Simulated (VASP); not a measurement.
# BH₂ClO: constrained RPA: how the levels kept from screening move one pair's Coulomb integrals

BH₂ClO, molecule in box, 5 atoms in the cell. PBE, constrained RPA for the effective Coulomb interaction; PAW potentials O_GW, B_GW, Cl_GW, H_GW (PBE set).

Room added around the molecule (Å): 8; Target states: HOMO and LUMO; Empty bands asked for: 300; Cutoff of the response function (eV): 80.

## Input

INCAR.step1:
```
ALGO = Normal ; EDIFF = 1E-7
ENCUT = 420 ; GGA = PE
ISMEAR = -1 ; LASPH = T
LCHARG = F ; LWAVE = T
NELM = 150 ; PREC = Accurate
SIGMA = 0.02
```

INCAR.step2, as INCAR.step1 but for:
```
- NELM = 150
+ LOPTICS = T
+ NBANDS = 309
+ NELM = 40
+ NELMIN = 12
```

INCAR.step3:
```
ALGO = CRPA ; ENCUT = 420
ENCUTGW = 80 ; GGA = PE
ISMEAR = -1 ; LASPH = T
LCHARG = F ; LOCALIZED_BASIS = BLOCH
LWAVE = F ; NBANDS = 312
NTARGET_STATES = 9 10 ; PREC = Accurate
PRECFOCK = Fast ; SIGMA = 0.02
```

INCAR.step4, as INCAR.step3 but for:
```
+ NCRPA_BANDS = 9 10
```

INCAR.step5 to INCAR.step6 change the same tag again: NCRPA_BANDS = 8 9 10 11, 7 8 9 10 11 12.

KPOINTS:
```
k-points
0
Gamma
  1 1 1
```

POSCAR:
```
BH2ClO
1.0
   10.7000000000      0.0000000000      0.0000000000
    0.0000000000     10.3100000000      0.0000000000
    0.0000000000      0.0000000000      9.0400000000
O B Cl H
1 1 1 2
Direct
    0.4312056100      0.4069786700      0.4875719000
    0.5473084100      0.4536711900      0.5031471300
    0.5855887800      0.6120805000      0.4441648300
    0.3737850500      0.4670950600      0.4425719000
    0.6262149500      0.3879195000      0.5574281000
```

Commands (each step's output is kept before the next begins):
```
cat potpaw_PBE.64/O_GW/POTCAR potpaw_PBE.64/B_GW/POTCAR potpaw_PBE.64/Cl_GW/POTCAR potpaw_PBE.64/H_GW/POTCAR > POTCAR
cp INCAR.step1 INCAR
mpirun -np 4 vasp_std > vasp.out
cp INCAR.step2 INCAR
mpirun -np 4 vasp_std > vasp.out
cp INCAR.step3 INCAR
mpirun -np 4 vasp_std > vasp.out
rm WFULL*.tmp
cp INCAR.step4 INCAR
mpirun -np 4 vasp_std > vasp.out
rm WFULL*.tmp
cp INCAR.step5 INCAR
mpirun -np 4 vasp_std > vasp.out
rm WFULL*.tmp
cp INCAR.step6 INCAR
mpirun -np 4 vasp_std > vasp.out
```

## Result

- Smallest screened Coulomb mean in the table (eV): 7.59
- Largest (eV): 7.69

The same integrals with different levels kept from screening:

| Transitions left out of the screening | Number of target states | Screened Coulomb mean (eV) | Screened exchange between states (eV) | Bare exchange between states (eV) |
|---|---|---|---|---|
| nothing | 2 | 7.59 | 0.11 | 0.14 |
| HOMO and LUMO (bands 9 to 10) | 2 | 7.59 | 0.11 | 0.14 |
| HOMO-1 to LUMO+1 (bands 8 to 11) | 2 | 7.66 | 0.11 | 0.14 |
| HOMO-2 to LUMO+2 (bands 7 to 12) | 2 | 7.69 | 0.11 | 0.14 |

Target levels:

| Band | Energy (eV) | Occupation |
|---|---|---|
| 9 | -7.39 | 1.00 |
| 10 | -1.16 | 0.00 |

VASP 6.6.1 took 119 s on 4 cores (AMD EPYC 7R13 (Zen 3)), a shared host.
